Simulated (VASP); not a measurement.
Here is the system:

```
V
1.0
   -1.47586     1.47586     1.47586
    1.47586    -1.47586     1.47586
    1.47586     1.47586    -1.47586
V
1
Direct
  0.00000   0.00000   0.00000
```

All values below come from PBEsol GGA, VASP's PBE PAW potentials (set 64) (plane waves; VASP). Run with 480 eV cut-off, 20×20×20 Γ-centred mesh, first-order Methfessel-Paxton smearing of 0.10 eV, potentials V_sv.

Stress in GPa, positive for a compressed cell; the cube axes lie along x, y and z, and the ions stay on their sites.

| strain | σxx | σyy | σzz |
|---|---|---|---|
| none | 1.34 | 1.34 | 1.34 |
| εzz = +0.5 % | 0.56 | 0.56 | -0.22 |
| εzz = -0.5 % | 2.07 | 2.07 | 2.89 |
| εzz = +1.0 % | -0.17 | -0.17 | -1.70 |
| εzz = -1.0 % | 2.85 | 2.85 | 4.50 |
| εzz = +1.5 % | -0.85 | -0.85 | -3.10 |
| εzz = -1.5 % | 3.65 | 3.65 | 6.16 |
| εzz = +2.0 % | -1.60 | -1.60 | -4.52 |
| εzz = -2.0 % | 4.47 | 4.47 | 7.84 |

**Question.** Fit C11 and C12 to these rows, and predict the stress for εzz = -3.0 %.

**Answer.** Least squares on Δσ_i = −C11 ε_i − C12 (ε_j + ε_k) over all components shown gives C11 = 309 GPa and C12 = 151 GPa, and so σxx, σyy, σzz = 5.87, 5.87, 10.61 GPa. The run gave 6.22, 6.22, 11.27 GPa; the difference holds the non-linear terms and numerical noise.

Left out are shears, moved atoms, failed runs and, from the fit, strains over 2.5 %.

The compound is V in the bcc structure. The run is not spin-polarised, so no magnetic state was tried.
